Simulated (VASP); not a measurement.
All values below come from PBE GGA, VASP's PBE PAW potentials (set 64) (plane waves; VASP).

VASP ran on this input.

### POSCAR
```
Ta
1
   -1.6793220000     1.6312140000     1.6036230000
    1.6793220000    -1.6312140000     1.6036230000
    1.6793220000     1.6312140000    -1.6036230000
Ta
1
Direct
  0.0000000000   0.0000000000   0.0000000000
```

### KPOINTS
```
Automatic mesh
0
Gamma
14 14 14
0 0 0
```

INCAR:
```
SYSTEM=Ta
PREC=Accurate; ENCUT=400; LREAL=.FALSE.
LASPH=.TRUE.
EDIFF=1E-6; NELM=100; ALGO=VeryFast
LMAXMIX=6
ISMEAR=1; SIGMA=0.1
GGA=PE
ISIF=2
LWAVE=.FALSE.; LCHARG=.FALSE.
```

POTCAR, in this order: Ta_pv (PBE.64 set). Program: vasp_std.

Unless said otherwise, spin-orbit coupling is left out, though it shifts the bands of the heavy elements here.

Question: Estimate the energy per atom (σ→0), pressure, band gap (on the k-mesh).

Answer: 
```
Quantity                                                    Result
------------------------  ----------------------------------------
energy per atom (σ→0)                              -11.791 eV/atom
band gap (on the k-mesh)  none (metal, semimetal or under 0.01 eV)
pressure                                                  8.82 GPa
```

### OSZICAR
```
...
RMM:  13    -0.118973874657E+02    0.33398E+00   -0.33680E-01 14944   0.607E+00    0.702E+00
RMM:  14    -0.117920611794E+02    0.10533E+00   -0.30165E-01 14707   0.550E+00    0.373E-01
RMM:  15    -0.117907834918E+02    0.12777E-02   -0.32339E-03 10603   0.588E-01    0.107E-01
RMM:  16    -0.117908298255E+02   -0.46334E-04   -0.24107E-04  9672   0.184E-01    0.463E-02
RMM:  17    -0.117908257407E+02    0.40848E-05   -0.29668E-05 10006   0.615E-02    0.116E-02
RMM:  18    -0.117908270720E+02   -0.13314E-05   -0.63803E-06  8027   0.248E-02    0.215E-03
RMM:  19    -0.117908272778E+02   -0.20574E-06   -0.10879E-06  5917   0.105E-02
   1 F= -.11790827E+02 E0= -.11790906E+02  d E =0.236018E-03
```

The compound is Ta in a strained bcc structure: the cell is distorted from cubic to body-centred orthorhombic (Immm) and was not relaxed at this level. The run is one of a series of settings (ALGO = VeryFast against the base run), some of them coarse on purpose.
